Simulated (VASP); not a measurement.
Method: revPBE GGA, VASP's PBE PAW potentials (set 64) (plane waves; VASP).

VASP input:

**INCAR**
```
SYSTEM = HgS
PREC = Accurate
ENCUT = 520
EDIFF = 1E-6
NELM = 100
ALGO = Normal
LREAL = .FALSE.
LASPH = .TRUE.
ISMEAR = 1
SIGMA = 0.1
GGA = RE
LMAXMIX = 6
LWAVE = .FALSE.
LCHARG = .FALSE.
IBRION = 2
ISIF = 3
NSW = 60
EDIFFG = -0.01
```

File KPOINTS:
```
Automatic mesh
0
Gamma
9 9 9
0 0 0
```

### POSCAR
```
HgS
1
   -0.0000000000     3.0306608815     3.0306608815
    3.0306608815     0.0000000000     3.0306608815
    3.0306608815     3.0306608815     0.0000000000
Hg S
1 1
Direct
  0.0000000000   0.0000000000   0.0000000000
  0.2500000000   0.2500000000   0.2500000000
```

POTCAR, in this order: Hg S (PBE.64 set). Program: vasp_std.

Problem. What will the output report for the number of irreducible k-points (NKPTS), largest plane-wave count, number of space-group operations, FFT grid (NGX, NGY, NGZ)?

Solution. 
* **number of irreducible k-points (NKPTS)**: 35
* **largest plane-wave count**: 1516
* **number of space-group operations**: 24
* **FFT grid (NGX, NGY, NGZ)**: 32 × 32 × 32

The compound is HgS in the zinc blende structure, metacinnabar; cinnabar is the stable form. It was relaxed first, which changed the volume by +11 %. The start is the result of an earlier pass.
